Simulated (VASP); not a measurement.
Enthalpies of C started in several structure types, each of which keeps its space group, in meV/atom over the graphite form. These are PBEsol GGA, VASP's PBE PAW potentials (set 64) (plane waves; VASP) values and carry that method's errors.

```tsv
P (GPa)	diamond	graphite
0	22	0
5	-72	0
10	-145	0
20	-263	0
30	-359	0
45	-472	0
```

**Question.** Which of these forms is stable at each pressure?

**Answer.** The graphite form is lowest at zero pressure; diamond takes over from graphite near 1 GPa (by linear interpolation, static lattice, among these forms alone).

Structures that changed their space group on the way, and pressures that one of them lacks, are left out.
